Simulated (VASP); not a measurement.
Set up this calculation in VASP 6.6.1, as the native input.

* Task: relaxation of the atoms
* Functional: LDA
* Potentials or basis: VASP PAW LDA potentials, release 64 (B, Rh_pv)
* Cutoff: 520 eV
* k mesh: 7 × 7 × 7
* Occupations: gaussian, width 0.05 eV
* Spin: no spin polarisation
* Further INCAR settings: ALGO = Normal; EDIFF = 1e-06; IBRION = 2; EDIFFG = -0.01; NSW = 60

The structure of B2Rh lies in POSCAR:

```
B2Rh
1.0
    0.0000000000      3.1169279700      3.1169279700
    3.1169279700      0.0000000000      3.1169279700
    3.1169279700      3.1169279700      0.0000000000
B Rh
4 2
Direct
    0.6250000000      0.1250000000      0.6250000000
    0.6250000000      0.6250000000      0.1250000000
    0.1250000000      0.6250000000      0.6250000000
    0.6250000000      0.6250000000      0.6250000000
    0.2500000000      0.2500000000      0.2500000000
    0.0000000000      0.0000000000      0.0000000000
```

The cell was built by a generator and needn't be a form met in nature.

The input as run:

INCAR

```
PREC = Accurate ; ENCUT = 520
EDIFF = 1E-6 ; ISMEAR = 0
SIGMA = 0.05 ; LREAL = False
LASPH = True ; NELM = 100
ALGO = Normal ; ISIF = 2
LWAVE = False ; LCHARG = False
GGA = CA ; IBRION = 2
NSW = 60 ; EDIFFG = -0.01
```

KPOINTS

```
Automatic mesh
0
Gamma
  7 7 7
```

Potentials or basis: VASP PAW LDA potentials, release 64 (B, Rh_pv).

Command:

```bash
$ cat potpaw_LDA.64/B/POTCAR potpaw_LDA.64/Rh_pv/POTCAR > POTCAR
$ mpirun -np 1 vasp_std > vasp.out
```

It gave:

* Pressure after relaxing: -42.7 GPa
* Band gap on the k mesh: none (metal or under the smearing width)

Caveat: the relaxation stopped at its first step, so nothing moved; the pressure on the cell as given is tens of GPa.

Run time: 19 s on 1 thread of AMD EPYC 9R45 96-Core Processor (Zen 5) (shared host), peak memory 0.15 GiB.
